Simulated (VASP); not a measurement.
# EuMo (Pm-3m) in VASP: further runs

The runs below take EuMo through relaxation of cell and atoms, relaxation of the atoms, single point, with rev-vdW-DF2, LDA, PBE, PBEsol, r2SCAN.

All numbers are computed with VASP 6.6.1; they aren't measurements. Logs are shortened: lines on timing, memory, paths and dates and some standing lists are left out, and cuts for length are marked.

## (1) The structure

The structure is cubic, space group Pm-3m (No. 221). Conventional cell: a = 3.531 Å, b = 3.531 Å, c = 3.531 Å, α = 90.00°, β = 90.00°, γ = 90.00°. Around Eu (site symmetry m-3m) lie 8 Mo at 3.06 Å. Around Mo (site symmetry m-3m) lie 8 Eu at 3.06 Å.

The cell was built by a generator and needn't be a form met in nature.

## (2) Relaxation of cell and atoms, rev-vdW-DF2, collinear spin, ferromagnetic start

The input, INCAR:

```
SYSTEM = EuMo
  PREC = Accurate
  ENCUT = 600
  EDIFF = 1E-7
  ISMEAR = -1
  SIGMA = 0.05
  LREAL = .False.
  LASPH = .True.
  NELM = 100
  ALGO = Normal
  ISIF = 3
  LWAVE = .False.
  LCHARG = .False.
  ISPIN = 2
  MAGMOM = 7 1
  LORBIT = 11
  LMAXMIX = 6
  GGA = MK
  LUSE_VDW = .True.
  AGGAC = 0.0
  PARAM1 = 0.1234
  PARAM2 = 0.711357
  ZAB_VDW = -1.8867
  IBRION = 2
  NSW = 60
  EDIFFG = -0.02
```

The input, KPOINTS:

```
Automatic mesh
0
Gamma
  6 6 6
  0 0 0
```

The input, POSCAR:

```
EuMo
1.0
    3.5314500000      0.0000000000      0.0000000000
    0.0000000000      3.5314500000      0.0000000000
    0.0000000000      0.0000000000      3.5314500000
Eu Mo
1 1
Direct
    0.5000000000      0.5000000000      0.5000000000
    0.0000000000      0.0000000000      0.0000000000
```

Potentials or basis: VASP PAW PBE potentials, release 64 (Eu, Mo_sv).

Command:

```
> cat potpaw_PBE.64/Eu/POTCAR potpaw_PBE.64/Mo_sv/POTCAR > POTCAR
> mpirun -np 1 vasp_std > vasp.out
```

OUTCAR:

```text
SYSTEM = EuMo
   PREC = Accurate
   ENCUT = 600
   EDIFF = 1E-7
   ISMEAR = -1
   LREAL = .False.
   LASPH = .True.
   NELM = 100
   ISIF = 3
   ISPIN = 2
   LORBIT = 11
   GGA = MK
   IBRION = 2
   NSW = 60
   EDIFFG = -0.02

 ion  position               nearest neighbor table
   1  0.500  0.500  0.500-   2 3.06   2 3.06   2 3.06   2 3.06   2 3.06   2 3.06   2 3.06   2 3.06

   2  0.000  0.000  0.000-   1 3.06   1 3.06   1 3.06   1 3.06   1 3.06   1 3.06   1 3.06   1 3.06

  LATTYP: Found a simple cubic cell.
 ALAT       =     3.5314500000

  Lattice vectors:

 A1 = (   3.5314500000,   0.0000000000,   0.0000000000)
 A2 = (   0.0000000000,   3.5314500000,   0.0000000000)
 A3 = (   0.0000000000,   0.0000000000,   3.5314500000)

Analysis of symmetry for initial positions (statically):
=====================================================================
 Subroutine PRICEL returns:
 Original cell was already a primitive cell.

 Routine SETGRP: Setting up the symmetry group for a
 simple cubic supercell.

 Subroutine GETGRP returns: Found 48 space group operations
 (whereof 48 operations were pure point group operations)
 out of a pool of 48 trial point group operations.

The static configuration has the point symmetry O_h .

Analysis of symmetry for dynamics (positions and initial velocities):
=====================================================================
 Subroutine PRICEL returns:
 Original cell was already a primitive cell.

 Routine SETGRP: Setting up the symmetry group for a
 simple cubic supercell.

 Subroutine GETGRP returns: Found 48 space group operations
 (whereof 48 operations were pure point group operations)
 out of a pool of 48 trial point group operations.

The dynamic configuration has the point symmetry O_h .

Analysis of structural, dynamic, and magnetic symmetry:
=====================================================================
 Subroutine PRICEL returns:
 Original cell was already a primitive cell.

 Routine SETGRP: Setting up the symmetry group for a
 simple cubic supercell.

 Subroutine GETGRP returns: Found 48 space group operations
 (whereof 48 operations were pure point group operations)
 out of a pool of 48 trial point group operations.

The overall configuration has the point symmetry O_h .

 Subroutine INISYM returns: Found 48 space group operations
 (whereof 48 operations are pure point group operations),
 and found     1 'primitive' translations

[... 102 lines left out ...]
   EMIN   =  10.00;   EMAX   =-10.00  energy-range for DOS
   EFERMI =   0.00;   METHOD = LEGACY
   ISMEAR =    -1;   SIGMA  =   0.05  broadening in eV -4-tet -1-fermi 0-gaus
   EFERMI_NEDOS =   21; number of points for ismear=-14 and -15
   IALGO  =     38    algorithm
   IMIX   =      4    mixing-type and parameters
     AMIX     =   0.40;   BMIX     =  1.00
     AMIX_MAG =   1.60;   BMIX_MAG =  1.00
  volume/ion in A,a.u.               =      22.02       148.60
  Fermi-wavevector in a.u.,A,eV,Ry     =   1.456271  2.751954 28.854236  2.120727
  Thomas-Fermi vector in A             =   2.573209
   LORBIT       =     11    0 simple, 1 ext, 2 COOP (PROOUT), +10 PAW based schemes
   GGA     = MK    functional components
   LHFCALC =     F    Hartree Fock is set to
   AEXX    =    0.0000 exact exchange contribution
   IVDW_NL    =     1    kernel type
   BPARAM     = 6.3000
   IVDW    =     0    specifies the selected vdW correction
   LEPSILON=     F    determine dielectric tensor
   LRPA    =     F    only Hartree local field effects (RPA)
 conjugate gradient relaxation of ions
 spin polarized calculation
  energy-cutoff  :      600.00
  volume of cell :       44.04
 maximum number of plane-waves:      1492
   NGX = 15   NGY = 15   NGZ = 15

--------------------------------------- Ionic step        1  -------------------------------------------

 number of electron      31.0000005 magnetization       5.6838646

 Free energy of the ion-electron system (eV)
  ---------------------------------------------------
  ext. energy  EPLUGINS =         0.00000000
  ---------------------------------------------------
  free energy    TOTEN  =       -14.31422621 eV

  energy without entropy =      -14.27701230  energy(sigma->0) =      -14.29561926

------------------------ aborting loop because EDIFF is reached ----------------------------------------

  FORCE on cell =-STRESS in cart. coord.  units (eV):
  Direction    XX          YY          ZZ          XY          YZ          ZX
  --------------------------------------------------------------------------------------
  -------------------------------------------------------------------------------------
  Total       -0.8809663     -0.8809663     -0.8809663     -0.0000000     -0.0000000      0.0000000
  in kB      -32.0487218    -32.0487218    -32.0487218     -0.0000000     -0.0000000      0.0000000
  external PRESSURE =     -32.0487218 kB  Pullay stress =       0.0000000 kB
[... 63 lines left out ...]
--------------------------------------- Ionic step        3  -------------------------------------------

 number of electron      30.9999992 magnetization       5.8558908

 Free energy of the ion-electron system (eV)
  ---------------------------------------------------
  ext. energy  EPLUGINS =         0.00000000
  ---------------------------------------------------
  free energy    TOTEN  =       -14.33639269 eV

  energy without entropy =      -14.30243844  energy(sigma->0) =      -14.31941557

 E-fermi :   6.5359     XC(G=0): -12.0074

 val. band max:        6.5133866664   @ k =   0.5000   0.1667   0.1667
 cond. band min:       6.5448527772   @ k =   0.3333   0.3333   0.3333
 fundamental gap:      0.0314661108
 Fermi energy:         6.5358672529

 spin component 1

 k-point     1 :       0.0000    0.0000    0.0000
  band No.  band energies     occupation
      1     -53.4663      1.00000
      2     -34.2950      1.00000
      3     -27.5537      1.00000
      4     -27.5537      1.00000
      5     -27.5537      1.00000
      6     -12.6693      1.00000
[... 509 lines left out ...]
     22       8.8250      0.00000
     23       8.8250      0.00000
 Fermi energy:         6.5358672529

 spin component 2

 k-point     1 :       0.0000    0.0000    0.0000
  band No.  band energies     occupation
      1     -53.8692      1.00000
      2     -31.5104      1.00000
      3     -27.9920      1.00000
      4     -27.9920      1.00000
      5     -27.9920      1.00000
      6     -10.6387      1.00000
[... 542 lines left out ...]
  energy  without entropy=      -14.3024384415  energy(sigma->0) =      -14.31941557

Total vdW correction in eV:      4.2826017

 reached required accuracy - stopping structural energy minimisation

 total charge

# of ion       s       p       d       f       tot
--------------------------------------------------
    1        2.098   5.649   0.766   6.367  14.880
    2        2.344   6.041   4.046   0.000  12.430
--------------------------------------------------
tot          4.442  11.690   4.811   6.367  27.310

 magnetization (x)

# of ion       s       p       d       f       tot
--------------------------------------------------
    1        0.005  -0.085   0.104   6.269   6.293
    2        0.003   0.004  -0.660   0.000  -0.653
--------------------------------------------------
tot          0.008  -0.080  -0.556   6.269   5.640
```

OSZICAR:

```text
N       E                     dE             d eps       ncg     rms          rms(c)
DAV:   1     0.222566351178E+03    0.22257E+03   -0.14221E+04  2597   0.597E+03
DAV:   2     0.120357678955E+02   -0.21053E+03   -0.18934E+03  2583   0.583E+02
DAV:   3    -0.102258923113E+02   -0.22262E+02   -0.21511E+02  2978   0.130E+02
DAV:   4    -0.129104340502E+02   -0.26845E+01   -0.26160E+01  3477   0.314E+01
[... 106 lines left out ...]
DAV:  15    -0.143363939464E+02    0.25310E-05   -0.25307E-06  2797   0.398E-02    0.316E-02
DAV:  16    -0.143363924626E+02    0.14838E-05   -0.65455E-07  2224   0.234E-02    0.139E-02
DAV:  17    -0.143363923429E+02    0.11971E-06   -0.40946E-07  1969   0.196E-02    0.588E-03
DAV:  18    -0.143363926048E+02   -0.26194E-06   -0.83910E-08  1350   0.499E-03    0.250E-03
DAV:  19    -0.143363926902E+02   -0.85399E-07   -0.49758E-08  1093   0.550E-03
   3 F= -.14336393E+02 E0= -.14319416E+02  d E =-.221665E-01  mag=     5.8559
```

CONTCAR:

```text
EuMo
   1.00000000000000
     3.4748968566445773   -0.0000000000000000    0.0000000000000000
    -0.0000000000000000    3.4748968566445773   -0.0000000000000000
     0.0000000000000000   -0.0000000000000000    3.4748968566445773
  Eu              Mo
     1     1
Direct
     0.5000000000000000    0.5000000000000000    0.5000000000000000
     0.0000000000000000    0.0000000000000000    0.0000000000000000

  0.00000000E+00  0.00000000E+00  0.00000000E+00
  0.00000000E+00  0.00000000E+00  0.00000000E+00
```

Wall time 6 min (1 thread of AMD EPYC 9R45 (Zen 5), shared host); peak memory 0.36 GiB.

Results:

```
Free energy                                           : -14.3364 eV
Relaxed volume                                        : 20.98 Å³/atom
Relaxed cell                                          : a = 3.475 Å, b = 3.475 Å, c = 3.475 Å, α = 90.00°, β = 90.00°, γ = 90.00°
Space group after relaxing (to 0.05 Å)                : Pm-3m (No. 221)
Energy gained by relaxing                             : 11.1 meV/atom
Ionic steps                                           : 3
Pressure after relaxing                               : 0.0 GPa
Band gap on the k mesh                                : none (metal or under the smearing width)
Net moment                                            : 5.86 μB per cell
Site moments                                          : Eu +6.29; Mo -0.65 μB
Valence electrons inside the program's atomic spheres : Eu 14.88; Mo 12.43
```

Step by step:
| step | energy change (eV) | largest force (eV/Å) | pressure (GPa) | volume (Å³) |
| --- | --- | --- | --- | --- |
| 1 | 0.0000 | 0.0000 | -3.20 | 44.04 |
| 2 | -0.0194 | 0.0000 | 1.31 | 41.29 |
| 3 | -0.0222 | 0.0000 | 0.00 | 41.96 |

Final structure:
```xyz
2
Lattice="3.4749 0.0000 0.0000 0.0000 3.4749 0.0000 0.0000 0.0000 3.4749" Properties=species:S:1:pos:R:3 pbc="T T T"
Eu    1.7374    1.7374    1.7374
Mo    0.0000    0.0000    0.0000
```

Caveat: the PAW data sets were made with another functional, which shifts forces and pressure a little; spin-orbit coupling is left out, which moves the levels of the heavy elements; without U or exact exchange the f levels are misplaced, which can close gaps and shift moments and volumes. The state reached can hang on the start; a lower one may exist.

[end of part 1 of 3]
